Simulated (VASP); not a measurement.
Method: SCAN meta-GGA, VASP's PBE PAW potentials (set 64) (plane waves; VASP).

VASP ran on this input.

### POSCAR
```
Cu3Au
1
    3.7147251490     0.0000000000    -0.0000000000
    0.0000000000     3.7147251490     0.0000000000
    0.0000000000     0.0000000000     3.7147251490
Cu Au
3 1
Direct
  0.0000000000   0.5000000000   0.5000000000
  0.5000000000   0.0000000000   0.5000000000
  0.5000000000   0.5000000000   0.0000000000
  0.0000000000   0.0000000000   0.0000000000
```

File KPOINTS:
```
Automatic
0
Gamma
8 8 8
0 0 0
```

INCAR:
```
ALGO = Normal
EDIFF = 1E-6
EDIFFG = -0.02
ENCUT = 520
IBRION = 2
ISIF = 3
ISMEAR = 1
LASPH = .True.
LCHARG = .False.
LMAXMIX = 6
LMIXTAU = .True.
LREAL = .False.
LWAVE = .False.
METAGGA = SCAN
NELM = 100
NSW = 60
PREC = Accurate
SIGMA = 0.1
SYSTEM = Cu3Au
```

POTCAR, in this order: Cu Au (PBE.64 set). Program: vasp_std.

Output of the run:

### OSZICAR
```
       N       E                     dE             d eps       ncg     rms          rms(c)
DAV:   1     0.258414426195E+03    0.25841E+03   -0.21355E+04  1876   0.285E+03
DAV:   2    -0.909716765215E+02   -0.34939E+03   -0.33936E+03  1824   0.459E+02
DAV:   3    -0.126419888870E+03   -0.35448E+02   -0.33451E+02  2140   0.187E+02
DAV:   4    -0.127624400756E+03   -0.12045E+01   -0.11963E+01  2500   0.390E+01
DAV:   5    -0.127637616002E+03   -0.13215E-01   -0.13196E-01  2628   0.342E+00    0.172E+01
DAV:   6    -0.116382769325E+03    0.11255E+02   -0.43909E+01  2048   0.143E+02    0.860E+00
DAV:   7    -0.115032562356E+03    0.13502E+01   -0.11205E+01  2144   0.104E+02    0.582E+00
DAV:   8    -0.115007437104E+03    0.25125E-01   -0.59870E-01  2584   0.116E+01    0.376E+00
DAV:   9    -0.114983223244E+03    0.24214E-01   -0.51158E-01  2816   0.135E+01    0.151E+00
DAV:  10    -0.114966262287E+03    0.16961E-01   -0.18933E-01  2882   0.101E+01    0.369E-01
DAV:  11    -0.114967969421E+03   -0.17071E-02   -0.16632E-02  2364   0.132E+00    0.252E-01
DAV:  12    -0.114965757377E+03    0.22120E-02   -0.11395E-02  2478   0.235E+00    0.285E-01
DAV:  13    -0.114966545889E+03   -0.78851E-03   -0.20481E-03  2560   0.110E+00    0.631E-02
DAV:  14    -0.114966749397E+03   -0.20351E-03   -0.26949E-04  2772   0.211E-01    0.631E-03
DAV:  15    -0.114966744066E+03    0.53305E-05   -0.53623E-05  2548   0.104E-01    0.154E-02
DAV:  16    -0.114966758631E+03   -0.14565E-04   -0.10130E-05  2532   0.729E-02    0.615E-03
DAV:  17    -0.114966696924E+03    0.61707E-04   -0.32842E-06  1648   0.288E-02    0.154E-03
DAV:  18    -0.114966691169E+03    0.57549E-05   -0.38755E-07   960   0.776E-03    0.668E-04
DAV:  19    -0.114966689955E+03    0.12145E-05   -0.78915E-08   948   0.463E-03    0.632E-04
DAV:  20    -0.114966689889E+03    0.65204E-07   -0.25524E-08   938   0.260E-03
   1 F= -.11496669E+03 E0= -.11496577E+03  d E =-.114967E+03
       N       E                     dE             d eps       ncg     rms          rms(c)
DAV:   1    -0.115016566173E+03   -0.49876E-01   -0.78564E-01  2020   0.170E+01    0.181E+00
DAV:   2    -0.114978050693E+03    0.38515E-01   -0.39951E-01  2000   0.158E+01    0.811E-01
DAV:   3    -0.114964958785E+03    0.13092E-01   -0.89950E-02  2028   0.921E+00    0.339E-01
DAV:   4    -0.114964426344E+03    0.53244E-03   -0.42148E-03  2700   0.100E+00    0.238E-01
DAV:   5    -0.114964582310E+03   -0.15597E-03   -0.10121E-03  2892   0.820E-01    0.446E-02
DAV:   6    -0.114964842361E+03   -0.26005E-03   -0.46255E-04  1884   0.233E-01    0.305E-02
DAV:   7    -0.114964815881E+03    0.26481E-04   -0.11232E-04  2648   0.152E-01    0.778E-03
DAV:   8    -0.114964813941E+03    0.19398E-05   -0.17987E-05  2140   0.471E-02    0.270E-03
DAV:   9    -0.114964789600E+03    0.24341E-04   -0.11138E-06  1234   0.171E-02    0.119E-03
DAV:  10    -0.114964791378E+03   -0.17778E-05   -0.51480E-07   932   0.134E-02    0.620E-04
DAV:  11    -0.114964793213E+03   -0.18349E-05   -0.74428E-08   918   0.424E-03    0.233E-04
DAV:  12    -0.114964792998E+03    0.21422E-06   -0.43427E-08   922   0.336E-03
   2 F= -.11496479E+03 E0= -.11496382E+03  d E =0.189689E-02
       N       E                     dE             d eps       ncg     rms          rms(c)
DAV:   1    -0.114974463099E+03   -0.96699E-02   -0.15403E-01  2020   0.761E+00    0.776E-01
DAV:   2    -0.114970404336E+03    0.40588E-02   -0.71977E-02  1962   0.675E+00    0.332E-01
DAV:   3    -0.114966730186E+03    0.36741E-02   -0.15858E-02  2050   0.378E+00    0.158E-01
DAV:   4    -0.114966408827E+03    0.32136E-03   -0.74342E-04  2694   0.485E-01    0.101E-01
DAV:   5    -0.114966055052E+03    0.35378E-03   -0.17077E-04  2910   0.343E-01    0.175E-02
DAV:   6    -0.114965972654E+03    0.82398E-04   -0.79486E-05  1878   0.933E-02    0.118E-02
DAV:   7    -0.114965987900E+03   -0.15247E-04   -0.16752E-05  2634   0.594E-02    0.323E-03
DAV:   8    -0.114965992708E+03   -0.48070E-05   -0.22914E-06  1372   0.187E-02    0.825E-04
DAV:   9    -0.114966003439E+03   -0.10732E-04   -0.36503E-07   926   0.881E-03    0.341E-04
DAV:  10    -0.114966002336E+03    0.11029E-05   -0.10469E-07   916   0.458E-03    0.218E-04
DAV:  11    -0.114966001840E+03    0.49599E-06   -0.19096E-08   916   0.220E-03
   3 F= -.11496600E+03 E0= -.11496505E+03  d E =0.688049E-03
```

OUTCAR:
```
------------------------ aborting loop because EDIFF is reached ----------------------------------------
  FORCE on cell =-STRESS in cart. coord.  units (eV):
  Direction    XX          YY          ZZ          XY          YZ          ZX
  --------------------------------------------------------------------------------------
  Total       -0.0094367     -0.0094367     -0.0094367     -0.0000000     -0.0000000     -0.0000000
  in kB       -0.2962360     -0.2962360     -0.2962360     -0.0000000     -0.0000000     -0.0000000
  external PRESSURE =      -0.2962360 kB  Pullay stress =       0.0000000 kB
  volume of cell :       51.04
      direct lattice vectors                 reciprocal lattice vectors
     3.709353614  0.000000000 -0.000000000     0.269588749  0.000000000  0.000000000
    -0.000000000  3.709353614  0.000000000    -0.000000000  0.269588749  0.000000000
    -0.000000000 -0.000000000  3.709353614     0.000000000 -0.000000000  0.269588749
 POSITION                                       TOTAL-FORCE (eV/Angst)
 -----------------------------------------------------------------------------------
     -0.00000      1.85468      1.85468        -0.000000     -0.000000      0.000000
      1.85468      0.00000      1.85468         0.000000     -0.000000      0.000000
      1.85468      1.85468     -0.00000         0.000000      0.000000      0.000000
      0.00000      0.00000      0.00000         0.000000      0.000000      0.000000
 -----------------------------------------------------------------------------------
    total drift:                                0.000000      0.000000      0.000000
  FREE ENERGIE OF THE ION-ELECTRON SYSTEM (eV)
  ---------------------------------------------------
  free  energy   TOTEN  =      -114.9660018404 eV

  energy  without entropy=     -114.9631516276  energy(sigma->0) =     -114.96505177

 reached required accuracy - stopping structural energy minimisation
```
(Selected blocks of OUTCAR.)

### CONTCAR
```
Cu3Au
   1.00000000000000
     3.7093536141856398    0.0000000000000000   -0.0000000000000000
    -0.0000000000000000    3.7093536141856398    0.0000000000000000
    -0.0000000000000000   -0.0000000000000000    3.7093536141856398
  Cu              Au
     3     1
Direct
     0.0000000000000000    0.5000000000000000    0.5000000000000000
     0.5000000000000000    0.0000000000000000    0.5000000000000000
     0.5000000000000000    0.5000000000000000    0.0000000000000000
     0.0000000000000000    0.0000000000000000    0.0000000000000000
```

### OUTCAR
```
 val. band max:        8.4780291392   @ k =   0.5000   0.5000   0.2500

 cond. band min:       8.5159901926   @ k =   0.3750   0.3750   0.3750


 Fermi energy:         8.4976901170

 k-point     1 :       0.0000    0.0000    0.0000
  band No.  band energies     occupation
      1      -1.9649      2.00000
      2       1.5349      2.00000
      3       1.5349      2.00000
      4       2.4314      2.00000
      5       2.4314      2.00000
      6       2.4314      2.00000
      7       3.5203      2.00000
      8       5.1146      2.00000
      9       5.1146      2.00000
     10       5.1146      2.00000
     11       5.9881      2.00000
     12       5.9881      2.00000
     13       6.5864      2.00000
     14       6.6740      2.00000
     15       6.6740      2.00000
     16       6.7881      2.00000
     17       6.7881      2.00000
     18       6.7881      2.00000
     19       7.0394      2.00000
     20       7.0394      2.00000
     21       7.0394      2.00000
     22       9.6187     -0.00000
     23       9.6187     -0.00000
     24       9.6187     -0.00000
     25      14.6764      0.00000
     26      16.7153      0.00000

 k-point     2 :       0.1250    0.0000    0.0000
  band No.  band energies     occupation
      1      -1.7655      2.00000
      2       1.6079      2.00000
      3       1.6323      2.00000
      4       2.4734      2.00000
      5       2.4797      2.00000
      6       2.4797      2.00000
      7       3.5681      2.00000
      8       5.0591      2.00000
      9       5.1530      2.00000
     10       5.1530      2.00000
     11       5.9200      2.00000
     12       6.0115      2.00000
     13       6.4990      2.00000
     14       6.4990      2.00000
     15       6.5315      2.00000
     16       6.5877      2.00000
     17       6.6278      2.00000
     18       6.7883      2.00000
     19       6.8121      2.00000
     20       6.8121      2.00000
     21       7.0388      2.00000
     22       8.5822     -0.00145
...
```

Unless said otherwise, spin-orbit coupling is left out, though it shifts the bands of the heavy elements here.

The compound is Cu3Au in the L1_2 structure. This run relaxes it. Symmetry was kept, so distortions that lower it aren't found. The start is the result of an earlier pass.
